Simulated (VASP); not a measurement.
OSZICAR of a VASP run on ZrO₂ (space group Fm-3m):

File OSZICAR:
```
       N       E                     dE             d eps       ncg     rms          rms(c)
DAV:   1     0.157297706569E+03    0.15730E+03   -0.12839E+04   512   0.126E+03
DAV:   2    -0.289244723494E+02   -0.18622E+03   -0.18115E+03   680   0.345E+02
DAV:   3    -0.348141076404E+02   -0.58896E+01   -0.58859E+01   760   0.636E+01
DAV:   4    -0.349412736304E+02   -0.12717E+00   -0.12716E+00   728   0.716E+00
DAV:   5    -0.349434426279E+02   -0.21690E-02   -0.21690E-02   688   0.791E-01    0.231E+01
DAV:   6    -0.286924519584E+02    0.62510E+01   -0.35894E+01   560   0.453E+01    0.914E+00
DAV:   7    -0.286291938298E+02    0.63258E-01   -0.14172E+00   736   0.951E+00    0.564E+00
DAV:   8    -0.285946218445E+02    0.34572E-01   -0.16920E-01   640   0.423E+00    0.466E-01
DAV:   9    -0.285958317334E+02   -0.12099E-02   -0.13901E-02   704   0.841E-01    0.313E-01
DAV:  10    -0.285969847822E+02   -0.11530E-02   -0.49702E-03   648   0.698E-01    0.134E-01
DAV:  11    -0.285970227021E+02   -0.37920E-04   -0.18391E-03   664   0.331E-01    0.130E-01
DAV:  12    -0.285969545692E+02    0.68133E-04   -0.39454E-04   544   0.152E-01    0.581E-03
DAV:  13    -0.285969565713E+02   -0.20021E-05   -0.16719E-05   688   0.289E-02    0.516E-03
DAV:  14    -0.285969567442E+02   -0.17295E-06   -0.25472E-06   504   0.107E-02
   1 F= -.28596957E+02 E0= -.28596957E+02  d E =-.655758E-11
```

Which electronic solver shows in the log?

It is blocked Davidson (ALGO = Normal, or the opening steps of other solvers). The INCAR had ALGO = Normal.

Can the final energy be trusted as converged?

Self-consistency was reached. It stopped with EDIFF = 1E-6, NELM = 100 (PBE GGA, plane waves, VASP's PBE PAW potentials (set 64)).

The structure is a typed ZrO2 crystal (Fm-3m). The cell was not relaxed at this level.
